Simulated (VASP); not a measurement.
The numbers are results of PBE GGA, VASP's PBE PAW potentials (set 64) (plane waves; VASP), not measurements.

A VASP calculation is set up with these files.

**KPOINTS**
```
K-points
0
Gamma
 7 5 1
0 0 0
```

**INCAR**
```
SYSTEM = LiF(110) slab
PREC = Normal
ENCUT = 450
EDIFF = 1E-5
NELM = 100
ALGO = Normal
LREAL = .FALSE.
LASPH = .TRUE.
ISMEAR = 0
SIGMA = 0.05
GGA = PE
LWAVE = .TRUE.
LCHARG = .FALSE.
NELMIN = 4
LDIPOL = .TRUE.
IDIPOL = 3
DIPOL = 0.5 0.5 0.5
IBRION = 2
ISIF = 2
NSW = 50
EDIFFG = -0.03
```

### POSCAR
```
LiF(110) slab
1
    2.8687572083    -0.0000000000    -0.0000000000
   -0.0000000000     4.0570358184     0.0000000000
    0.0000000000     0.0000000000    26.5756594370
Li F
8 8
Direct
  0.0000000000   0.0000000000   0.3110930000
  0.5000000000   0.5000000000   0.3650660000
  0.0000000000   0.0000000000   0.4190400000
  0.5000000000   0.5000000000   0.4730130000
  0.0000000000   0.0000000000   0.5269870000
  0.5000000000   0.5000000000   0.5809600000
  0.0000000000   0.0000000000   0.6349340000
  0.5000000000   0.5000000000   0.6889070000
  0.5000000000   0.0000000000   0.3650660000
  0.0000000000   0.5000000000   0.3110930000
  0.5000000000   0.0000000000   0.4730130000
  0.0000000000   0.5000000000   0.4190400000
  0.5000000000   0.0000000000   0.5809600000
  0.0000000000   0.5000000000   0.5269870000
  0.5000000000   0.0000000000   0.6889070000
  0.0000000000   0.5000000000   0.6349340000
```

POTCAR, in this order: Li_sv F (PBE.64 set). Program: vasp_std.

Task: What does the run give for the energy per atom (σ→0), band gap (on the k-mesh)?

Result: 
```yaml
energy per atom (σ→0): -4.759 eV/atom
band gap (on the k-mesh): 6.14 eV
```

**OSZICAR**
```
...
  10 F= -.76149925E+02 E0= -.76149925E+02  d E =-.117437E-02
       N       E                     dE             d eps       ncg     rms          rms(c)
DAV:   1    -0.761491010135E+02    0.81731E-03   -0.71319E-01  1176   0.437E+00    0.767E-02
DAV:   2    -0.761501566096E+02   -0.10556E-02   -0.11088E-02  1349   0.512E-01    0.340E-02
DAV:   3    -0.761502321970E+02   -0.75587E-04   -0.73936E-04  1999   0.109E-01    0.161E-02
DAV:   4    -0.761502460651E+02   -0.13868E-04   -0.19265E-05  1012   0.306E-02    0.684E-03
DAV:   5    -0.761502515786E+02   -0.55135E-05   -0.58682E-06   838   0.229E-02
  11 F= -.76150252E+02 E0= -.76150252E+02  d E =-.150092E-02
```

The cell is a thin slab with vacuum, built from LiF (rock salt): (110) face.
